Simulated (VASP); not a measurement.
Calculation: PBEsol GGA, VASP's PBE PAW potentials (set 64) (plane waves; VASP).

VASP ran on this input.

KPOINTS:
```
Automatic mesh
0
Gamma
7 7 7
0 0 0
```

### POSCAR
```
HfO2
1
   -0.0000000000     2.5100670508     2.5100670508
    2.5100670508     0.0000000000     2.5100670508
    2.5100670508     2.5100670508     0.0000000000
Hf O
1 2
Direct
  0.0000000000   0.0000000000   0.0000000000
  0.7500000000   0.7500000000   0.7500000000
  0.2500000000   0.2500000000   0.2500000000
```

### INCAR
```
EDIFFG = -0.02
SIGMA = 0.05   # width (eV)
LWAVE = .False.
LCHARG = .False.
LREAL = .False.
SYSTEM = HfO2
NSW = 60
ALGO = Normal   # blocked Davidson
ENCUT = 520   # plane-wave cut-off (eV)
LMAXMIX = 6   # l cut-off of mixed one-centre charges
EDIFF = 1E-6
PREC = Accurate
NELM = 100   # most electronic steps
ISMEAR = 0   # Gaussian
IBRION = 2
GGA = PS   # PBEsol
ISIF = 3
LASPH = .True.   # aspherical one-centre terms
```

POTCAR, in this order: Hf_pv O (PBE.64 set). Program: vasp_std.

The run wrote:

### OSZICAR
```
       N       E                     dE             d eps       ncg     rms          rms(c)
DAV:   1     0.104641066106E+03    0.10464E+03   -0.13047E+04   600   0.145E+03
DAV:   2    -0.329341769383E+02   -0.13758E+03   -0.13520E+03   761   0.330E+02
DAV:   3    -0.368289776226E+02   -0.38948E+01   -0.38915E+01   782   0.542E+01
DAV:   4    -0.368484124565E+02   -0.19435E-01   -0.19433E-01   761   0.417E+00
DAV:   5    -0.368485700367E+02   -0.15758E-03   -0.15758E-03   803   0.343E-01    0.527E+01
DAV:   6    -0.318017594372E+02    0.50468E+01   -0.26569E+01   670   0.367E+01    0.455E+01
DAV:   7    -0.316809692982E+02    0.12079E+00   -0.70423E-01   726   0.797E+00    0.291E+01
DAV:   8    -0.316458756821E+02    0.35094E-01   -0.17695E-01   733   0.445E+00    0.507E+00
DAV:   9    -0.316371880784E+02    0.86876E-02   -0.33203E-02   712   0.168E+00    0.177E+00
DAV:  10    -0.316369737689E+02    0.21431E-03   -0.37944E-03   804   0.486E-01    0.276E-01
DAV:  11    -0.316369504740E+02    0.23295E-04   -0.23299E-04   649   0.130E-01    0.179E-01
DAV:  12    -0.316369517835E+02   -0.13095E-05   -0.22394E-05   783   0.378E-02    0.197E-02
DAV:  13    -0.316369520254E+02   -0.24199E-06   -0.17549E-06   608   0.109E-02
   1 F= -.31636952E+02 E0= -.31636952E+02  d E =-.316370E+02
```

### OUTCAR
```
------------------------ aborting loop because EDIFF is reached ----------------------------------------
  FORCE on cell =-STRESS in cart. coord.  units (eV):
  Direction    XX          YY          ZZ          XY          YZ          ZX
  --------------------------------------------------------------------------------------
  Total        0.0024904      0.0024904      0.0024904     -0.0000000      0.0000000     -0.0000000
  in kB        0.1261544      0.1261544      0.1261544     -0.0000000      0.0000000     -0.0000000
  external PRESSURE =       0.1261544 kB  Pullay stress =       0.0000000 kB
  volume of cell :       31.63
      direct lattice vectors                 reciprocal lattice vectors
     0.000000000  2.510067051  2.510067051    -0.199197866  0.199197866  0.199197866
     2.510067051  0.000000000  2.510067051     0.199197866 -0.199197866  0.199197866
     2.510067051  2.510067051  0.000000000     0.199197866  0.199197866 -0.199197866
 POSITION                                       TOTAL-FORCE (eV/Angst)
 -----------------------------------------------------------------------------------
      0.00000      0.00000      0.00000         0.000000      0.000000     -0.000000
      3.76510      3.76510      3.76510         0.000000      0.000000     -0.000000
      1.25503      1.25503      1.25503        -0.000000     -0.000000      0.000000
 -----------------------------------------------------------------------------------
    total drift:                                0.000000      0.000000      0.000000
  FREE ENERGIE OF THE ION-ELECTRON SYSTEM (eV)
  ---------------------------------------------------
  free  energy   TOTEN  =       -31.6369520254 eV

  energy  without entropy=      -31.6369520254  energy(sigma->0) =      -31.63695203

 reached required accuracy - stopping structural energy minimisation
```
(Selected blocks of OUTCAR.)

**OUTCAR**
```
 val. band max:        4.2937581899   @ k =  -0.4286   0.4286   0.0000

 cond. band min:       8.2347209710   @ k =   0.0000   0.0000   0.0000


 Fermi energy:         4.5278265396

 k-point     1 :       0.0000    0.0000    0.0000
  band No.  band energies     occupation
      1     -25.1041      2.00000
      2     -25.1041      2.00000
      3     -25.1041      2.00000
      4     -14.4883      2.00000
      5     -11.2361      2.00000
      6      -1.1988      2.00000
      7      -1.1988      2.00000
      8      -1.1988      2.00000
      9       3.7576      2.00000
     10       3.7576      2.00000
     11       3.7576      2.00000
     12       8.2347      0.00000
     13       8.2347      0.00000
     14      10.2710      0.00000
     15      15.1851      0.00000

 k-point     2 :       0.1429    0.0000    0.0000
  band No.  band energies     occupation
      1     -25.2064      2.00000
      2     -25.1151      2.00000
      3     -25.1151      2.00000
      4     -14.1950      2.00000
      5     -11.4732      2.00000
      6      -0.9961      2.00000
      7      -0.9961      2.00000
      8      -0.6280      2.00000
      9       3.1669      2.00000
     10       3.3763      2.00000
     11       3.3763      2.00000
     12       8.6286      0.00000
     13       8.6286      0.00000
     14      11.0305      0.00000
     15      14.2512      0.00000

 k-point     3 :       0.2857    0.0000    0.0000
  band No.  band energies     occupation
      1     -25.4236      2.00000
      2     -25.1397      2.00000
      3     -25.1397      2.00000
      4     -13.5691      2.00000
      5     -11.8740      2.00000
      6      -0.5328      2.00000
      7      -0.5328      2.00000
      8       0.5800      2.00000
      9       2.1042      2.00000
     10       2.7823      2.00000
     11       2.7823      2.00000
     12       9.0889      0.00000
     13       9.0889      0.00000
     14      11.4270      0.00000
     15      13.9982      0.00000
...
```

Unless said otherwise, spin-orbit coupling is left out, though it shifts the bands of the heavy elements here. The band edges are the extremes on the 7 × 7 × 7 mesh, which misses the zone-boundary point X next to the valence band maximum listed, so the gap read from them is too wide.

The structure comes from a computed database's HfO2 entry (Fm-3m); how it stands against other phases isn't given here. It was relaxed first. The start is the result of an earlier pass.
